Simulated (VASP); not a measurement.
Consider the following.

```xyz
4
Lattice="2.1113 1.2190 6.8432 -2.1113 1.2190 6.8432 0.0000 -2.4380 6.8432" Properties=species:S:1:pos:R:3 pbc="T T T"
Na     0.0000     0.0000    10.2648
Ce     0.0000     0.0000     0.0000
Se     0.0000     0.0000    15.3075
Se     0.0000     0.0000     5.2221
```

These are PBEsol GGA, VASP's PBE PAW potentials (set 64) (plane waves; VASP) values and carry that method's errors. Run with 400 eV cut-off, 10×10×10 Γ-centred mesh, tetrahedra with Blöchl corrections, potentials Na_pv Ce Se.

The run has a spin-polarised start. Other spin orders were not tried in this run.

Predict the cell moment, energy per atom (σ→0), band gap (on the k-mesh) with the smallest direct gap where there is one.

```json
{
  "band gap (on the k-mesh)": "none (metal, semimetal or under 0.01 eV)",
  "cell_moment": "1.00 μB",
  "energy per atom (σ→0)": "-5.479 eV/atom"
}
```

Give the moment on each site (PAW-sphere projection).

```
site  moment (μB)
----  -----------
Na1          0.00
Ce2          0.93
Se3         -0.02
Se4         -0.02
```

The structure comes from a computed database's NaCeSe2 entry (R-3m); how it stands against other phases isn't given here. It was relaxed first.
